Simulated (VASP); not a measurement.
# A VASP study of VCrO4 (optB86b-vdW + U): structure first, properties next, part 7 of 8

How well does optB86b-vdW + U reproduce what experiment finds for VCrO4? The cell is relaxed first, and properties follow on it. The start is a cell from a database of measured crystal structures.

VASP 6.6.1; optB86b-vdW, DFT+U (Cr d 4 eV, V d 5 eV), spin-polarised from a ferromagnetic start; plane waves and PAW (V_sv, Cr_pv, O).

Still holding for the runs below: The magnetic state follows from one typed start and may not be the lowest.

So far, gap on the k-mesh (eV): 2.12 in steps 2, 3 and 6. The relaxed cell has a, b, c = 5.646, 8.285, 6.103 Å (conventional setting).

**7. Zone-centre phonons (optB86b-vdW + U)**

Zone-centre modes test whether the atoms sit at a minimum within this cell. IBRION = 6 takes the force constants from differences of forces between displaced cells, so the forces must be tight.

Input file INCAR:

```
SYSTEM = VCrO4
PREC = Accurate
ENCUT = 520
EDIFF = 1E-08
NELM = 100
ISMEAR = 0
SIGMA = 0.05
LREAL = .FALSE.
ALGO = Normal
GGA = MK
AGGAC = 0
LUSE_VDW = .TRUE.
PARAM1 = 0.1234
PARAM2 = 1
LASPH = .TRUE.
NBANDS = 71
ISPIN = 2
MAGMOM = 0.154 0.154 2.915 2.915 -0.046 -0.046 -0.046 -0.046 -0.035 -0.035 -0.035 -0.035
LDAU = .TRUE.
LDAUTYPE = 2
LDAUL = 2 2 -1
LDAUU = 5 4 0
LDAUJ = 0 0 0
LDAUPRINT = 1
LMAXMIX = 4
LORBIT = 11
LWAVE = .FALSE.
LCHARG = .FALSE.
KPAR = 4
IBRION = 6
NFREE = 2
POTIM = 0.015
ISIF = 2
NSW = 1
```

Input file POSCAR:

```
VCrO4
1.0
    2.8230055340     -4.1427358862      0.0000000000
    2.8230055340      4.1427358862      0.0000000000
    0.0000000000      0.0000000000      6.1030386435
V Cr O
2 2 8
Direct
    0.6412579368      0.3587420632      0.2500000000
    0.3587420632      0.6412579368      0.7500000000
    0.0000000000      0.0000000000      0.0000000000
    0.0000000000      0.0000000000      0.5000000000
    0.7612762714      0.2387237286      0.0269905369
    0.2387237286      0.7612762714      0.5269905369
    0.2387237286      0.7612762714      0.9730094631
    0.7612762714      0.2387237286      0.4730094631
    0.7855612089      0.7478143723      0.2500000000
    0.2144387911      0.2521856277      0.7500000000
    0.7478143723      0.7855612089      0.7500000000
    0.2521856277      0.2144387911      0.2500000000
```

Input file KPOINTS:

```
Automatic mesh
0
Gamma
4 4 3
0 0 0
```

PAW data sets: V_sv, Cr_pv and O (PBE family, release 64).

Command:

```console
$ mpirun -np 8 vasp_std
```

The log of the run:

```text
[banner, memory and clock lines left out]
running    8 mpi-ranks, on    1 nodes
 distrk:  each k-point on    2 cores,    4 groups
 distr:  one band on    1 cores,    2 groups

 POSCAR found type information on POSCAR V CrO
 POSCAR found :  3 types and      12 ions
 [... a notice as in an earlier step ...]

 [... a notice as in an earlier step ...]

 [... a notice as in an earlier step ...]

 LDA part: xc-table for (Slater+PW92), standard interpolation
|                                                                             |
|           W    W    AA    RRRRR   N    N  II  N    N   GGGG   !!!           |
|           W    W   A  A   R    R  NN   N  II  NN   N  G    G  !!!           |
|           W    W  A    A  R    R  N N  N  II  N N  N  G       !!!           |
|           W WW W  AAAAAA  RRRRR   N  N N  II  N  N N  G  GGG   !            |
|           WW  WW  A    A  R   R   N   NN  II  N   NN  G    G                |
|           W    W  A    A  R    R  N    N  II  N    N   GGGG   !!!           |
|                                                                             |
|     The number of bands has been changed from the values supplied in        |
|     The orbitals not found in the WAVECAR file will be initialized with     |
|     random numbers, which is usually adequate. For correlated               |
|     calculations, however, you should redo the groundstate calculation.     |
|     I found NBANDS = 71. Now, NBANDS = 72.                                  |
|                                                                             |

 POSCAR, INCAR and KPOINTS ok, starting setup
 FFT: planning ... GRIDC
 FFT: planning ... GRID_SOFT
 FFT: planning ... GRID
 WAVECAR not read
 entering main loop
       N       E                     dE             d eps       ncg     rms          rms(c)
DAV:   1     0.134376681453E+04    0.13438E+04   -0.52897E+04  4056   0.145E+03
DAV:   2     0.405785636551E+02   -0.13032E+04   -0.12087E+04  4192   0.463E+02
DAV:   3    -0.906946301993E+02   -0.13127E+03   -0.12829E+03  4384   0.161E+02
DAV:   4    -0.938219717582E+02   -0.31273E+01   -0.31170E+01  4624   0.259E+01
DAV:   5    -0.938835038027E+02   -0.61532E-01   -0.61496E-01  5528   0.325E+00    0.698E+01
DAV:   6    -0.736224727653E+02    0.20261E+02   -0.14685E+02  4968   0.841E+01    0.418E+01
DAV:   7    -0.707857371417E+02    0.28367E+01   -0.95427E+01  4464   0.844E+01    0.348E+01
DAV:   8    -0.662645117859E+02    0.45212E+01   -0.11824E+01  4472   0.197E+01    0.203E+01
DAV:   9    -0.638306029905E+02    0.24339E+01   -0.28573E+00  5288   0.153E+01    0.531E+00
DAV:  10    -0.639266433290E+02   -0.96040E-01   -0.66253E-01  4416   0.382E+00    0.326E+00
DAV:  11    -0.638938850105E+02    0.32758E-01   -0.23418E-01  4584   0.221E+00    0.811E-01
DAV:  12    -0.638972721678E+02   -0.33872E-02   -0.22257E-02  4912   0.879E-01    0.409E-01
DAV:  13    -0.638965545314E+02    0.71764E-03   -0.62099E-03  4400   0.361E-01    0.223E-01
DAV:  14    -0.638973062135E+02   -0.75168E-03   -0.15195E-03  4800   0.171E-01    0.143E-01
DAV:  15    -0.638975814119E+02   -0.27520E-03   -0.13919E-04  4456   0.633E-02    0.847E-02
DAV:  16    -0.638977030337E+02   -0.12162E-03   -0.13417E-04  4720   0.572E-02    0.464E-02
DAV:  17    -0.638977211514E+02   -0.18118E-04   -0.64324E-05  4760   0.463E-02    0.201E-02
DAV:  18    -0.638977255485E+02   -0.43971E-05   -0.17475E-05  4520   0.201E-02    0.131E-02
DAV:  19    -0.638977267204E+02   -0.11719E-05   -0.27616E-06  4400   0.751E-03    0.739E-03
DAV:  20    -0.638977286328E+02   -0.19124E-05   -0.26560E-06  4840   0.724E-03    0.379E-03
DAV:  21    -0.638977285816E+02    0.51230E-07   -0.60302E-07  4144   0.302E-03    0.219E-03
DAV:  22    -0.638977285560E+02    0.25559E-07   -0.12675E-07  4280   0.147E-03    0.149E-03
DAV:  23    -0.638977286756E+02   -0.11956E-06   -0.65184E-08  4248   0.186E-03    0.100E-03
DAV:  24    -0.638977286534E+02    0.22144E-07   -0.15583E-08  2808   0.610E-04    0.316E-04
DAV:  25    -0.638977286097E+02    0.43738E-07   -0.55433E-09  2344   0.334E-04    0.156E-04
DAV:  26    -0.638977286121E+02   -0.24156E-08   -0.68810E-10  2312   0.144E-04
   1 F= -.63897729E+02 E0= -.63897729E+02  d E =-.331579E-12  mag=     6.0000
 Found    12 degrees of freedom:
 Finite differences POTIM= 0.01500 DOF=  12
 bond charge predicted
       N       E                     dE             d eps       ncg     rms          rms(c)
DAV:   1    -0.638835050047E+02    0.14224E-01   -0.79036E-01  7568   0.958E+00    0.419E-01
DAV:   2    -0.638939683486E+02   -0.10463E-01   -0.11891E-01  6056   0.109E+00    0.241E-01
DAV:   3    -0.638939177036E+02    0.50645E-04   -0.12013E-03  6680   0.192E-01    0.138E-01
DAV:   4    -0.638939563145E+02   -0.38611E-04   -0.43390E-04  6392   0.156E-01    0.108E-01
DAV:   5    -0.638939106640E+02    0.45650E-04   -0.13102E-04  6320   0.968E-02    0.288E-02
DAV:   6    -0.638939152989E+02   -0.46349E-05   -0.26383E-05  6360   0.307E-02    0.140E-02
DAV:   7    -0.638939153847E+02   -0.85802E-07   -0.19751E-06  7784   0.128E-02    0.776E-03
DAV:   8    -0.638939158023E+02   -0.41760E-06   -0.11875E-06  6808   0.856E-03    0.411E-03
DAV:   9    -0.638939157384E+02    0.63863E-07   -0.28842E-07  6688   0.485E-03    0.194E-03
DAV:  10    -0.638939157101E+02    0.28358E-07   -0.13432E-07  6432   0.236E-03    0.102E-03
DAV:  11    -0.638939157154E+02   -0.53296E-08   -0.20371E-08  4856   0.123E-03
   2 F= -.63893916E+02 E0= -.63893916E+02  d E =-.403906E-12  mag=     6.0000
[... from here on, the cycles between the ionic steps are left out ...]
   3 F= -.63893916E+02 E0= -.63893916E+02  d E =-.404767E-12  mag=     6.0000
   4 F= -.63893010E+02 E0= -.63893010E+02  d E =-.124070E-11  mag=     6.0000
   5 F= -.63892714E+02 E0= -.63892714E+02  d E =-.119317E-12  mag=     6.0000
   6 F= -.63892180E+02 E0= -.63892180E+02  d E =-.461598E-12  mag=     6.0000
   7 F= -.63892180E+02 E0= -.63892180E+02  d E =-.463046E-12  mag=     6.0000
   8 F= -.63895822E+02 E0= -.63895822E+02  d E =-.338055E-12  mag=     6.0000
   9 F= -.63895822E+02 E0= -.63895822E+02  d E =-.337869E-12  mag=     6.0000
  10 F= -.63895516E+02 E0= -.63895516E+02  d E =-.588279E-12  mag=     6.0000
  11 F= -.63895516E+02 E0= -.63895516E+02  d E =-.587879E-12  mag=     6.0000
  12 F= -.63895168E+02 E0= -.63895168E+02  d E =-.576042E-12  mag=     6.0000
  13 F= -.63895168E+02 E0= -.63895168E+02  d E =-.576808E-12  mag=     6.0000
  14 F= -.63897223E+02 E0= -.63897223E+02  d E =-.344510E-12  mag=     6.0000
  15 F= -.63897223E+02 E0= -.63897223E+02  d E =-.342472E-12  mag=     6.0000
  16 F= -.63895508E+02 E0= -.63895508E+02  d E =-.638108E-13  mag=     6.0000
  17 F= -.63895555E+02 E0= -.63895555E+02  d E =-.449238E-11  mag=     6.0000
  18 F= -.63895043E+02 E0= -.63895043E+02  d E =-.102825E-12  mag=     6.0000
  19 F= -.63895121E+02 E0= -.63895121E+02  d E =-.291257E-11  mag=     6.0000
  20 F= -.63895390E+02 E0= -.63895390E+02  d E =-.255676E-38  mag=     6.0000
  21 F= -.63895523E+02 E0= -.63895523E+02  d E =-.691260E-14  mag=     6.0000
  22 F= -.63896723E+02 E0= -.63896723E+02  d E =-.444480E-12  mag=     6.0000
  23 F= -.63896488E+02 E0= -.63896488E+02  d E =-.352153E-12  mag=     6.0000
  24 F= -.63896461E+02 E0= -.63896461E+02  d E =-.362193E-12  mag=     6.0000
 Finite differences progress:
  Degree of freedom:  12/ 12
  Displacement:        1/  2
  Total:              23/ 24
 bond charge predicted
       N       E                     dE             d eps       ncg     rms          rms(c)
DAV:   1    -0.638931189373E+02    0.33420E-02   -0.37959E+00  7528   0.652E+00    0.358E-01
DAV:   2    -0.638969904027E+02   -0.38715E-02   -0.52175E-02  8448   0.109E+00    0.304E-01
DAV:   3    -0.638966139063E+02    0.37650E-03   -0.11180E-03  8568   0.257E-01    0.190E-01
DAV:   4    -0.638964433107E+02    0.17060E-03   -0.55496E-04  8384   0.107E-01    0.729E-02
DAV:   5    -0.638964606875E+02   -0.17377E-04   -0.19345E-04  8920   0.907E-02    0.340E-02
DAV:   6    -0.638964613988E+02   -0.71130E-06   -0.28546E-05  8312   0.421E-02    0.250E-02
DAV:   7    -0.638964598727E+02    0.15261E-05   -0.56245E-06  8544   0.206E-02    0.141E-02
DAV:   8    -0.638964605937E+02   -0.72095E-06   -0.37548E-06  8520   0.127E-02    0.415E-03
DAV:   9    -0.638964607662E+02   -0.17257E-06   -0.79168E-07  8280   0.462E-03    0.280E-03
DAV:  10    -0.638964608528E+02   -0.86551E-07   -0.81722E-08  8256   0.252E-03    0.213E-03
DAV:  11    -0.638964609344E+02   -0.81604E-07   -0.51233E-08  7512   0.233E-03    0.136E-03
DAV:  12    -0.638964609837E+02   -0.49318E-07   -0.45275E-08  7200   0.162E-03    0.653E-04
DAV:  13    -0.638964609815E+02    0.22155E-08   -0.17186E-08  5640   0.662E-04
  25 F= -.63896461E+02 E0= -.63896461E+02  d E =-.362550E-12  mag=     6.0000
 Finite differences progress:
  Degree of freedom:  12/ 12
  Displacement:        2/  2
  Total:              24/ 24
```

The job ended after 58 min (8 MPI ranks of AMD EPYC 7R43, shared host; peak memory 5.4 GiB; 7.8 h of CPU time).

(Continued in part 8 of 8.)

[Lines on the potential files, build, host, timing and source positions are cut from VASP's logs without a mark.]

[Logs are printed without paths, hosts, clocks, repeated set-up lines and the standing remarks that a program may print on its own settings, such as how far it seeks lower states.]

[Hosts, paths, dates, database ids (printed as entryN), source tags and the programs' standing remarks are cut or masked in the printed files.]

[A measured line is paired with the nearest computed mode of its activity, which favours agreement.]

[In band tables of VASP the shares of atoms and orbitals are scaled to a sum of 1 inside the atoms' spheres.]
